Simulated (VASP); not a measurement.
Ge3P4: single point with PBE

The system is Ge3P4.

```
Ge P
1.0
    -2.63476    2.63476    5.28169
     2.63476   -2.63476    5.28169
     5.26952    5.26952  -10.56338
Ge P
6 8
Direct
  0.25000 0.75000 0.25000
  0.25000 0.75000 0.75000
  0.75000 0.25000 0.25000
  0.75000 0.25000 0.75000
  0.50000 0.50000 0.00000
  0.50000 0.50000 0.50000
  0.88813 0.33425 0.00000
  0.88813 0.33425 0.50000
  0.33425 0.88813 0.00000
  0.33425 0.88813 0.50000
  0.66575 0.66575 0.27694
  0.66575 0.66575 0.77694
  0.11187 0.11187 0.22306
  0.11187 0.11187 0.72306
```

The cell was built by a generator and needn't be a form met in nature.

```
Program             : VASP 6.6.1
Task                : single point
Functional          : PBE
Potentials or basis : VASP PAW PBE potentials, release 64 (Ge_d, P)
Cutoff              : 520 eV
k mesh              : 5 × 5 × 5
Occupations         : gaussian, width 0.15 eV
Spin                : no spin polarisation
```

```json
{
 "Pressure": "0.0 GPa",
 "Largest force": "0.005 eV/Å",
 "Band gap on the k mesh": "0.15 eV"
}
```

Forces on the atoms (eV/Å):
```
Ge   0.000  0.000  0.000
Ge   0.000  0.000  0.000
Ge   0.000  0.000  0.000
Ge   0.000  0.000  0.000
Ge   0.000  0.000 -0.003
Ge   0.000  0.000 -0.003
P    0.001 -0.001 -0.002
P    0.001 -0.001 -0.002
P   -0.001  0.001 -0.002
P   -0.001  0.001 -0.002
P   -0.002 -0.002  0.004
P   -0.002 -0.002  0.004
P    0.002  0.002  0.004
P    0.002  0.002  0.004
```

Levels at points of the mesh, in eV from the valence-band top:
| k point | band 59 | band 60 | band 61 | band 62 | band 63 | band 64 | band 65 | band 66 |
| --- | --- | --- | --- | --- | --- | --- | --- | --- |
| (0.00, 0.00, 0.00) | -0.69 | -0.46 | 0.00 | 0.00 | 0.40 | 0.40 | 1.00 | 1.14 |

It took 11 min on 1 thread of Intel(R) Xeon(R) Platinum 8259CL CPU @ 2.50GHz (Skylake/Cascade Lake), with other jobs on the host, peak memory 0.51 GiB.

Caveat: an odd mesh through Γ misses points on the zone boundary, where band edges often lie. As with any semilocal functional, this PBE gap is likely too small.
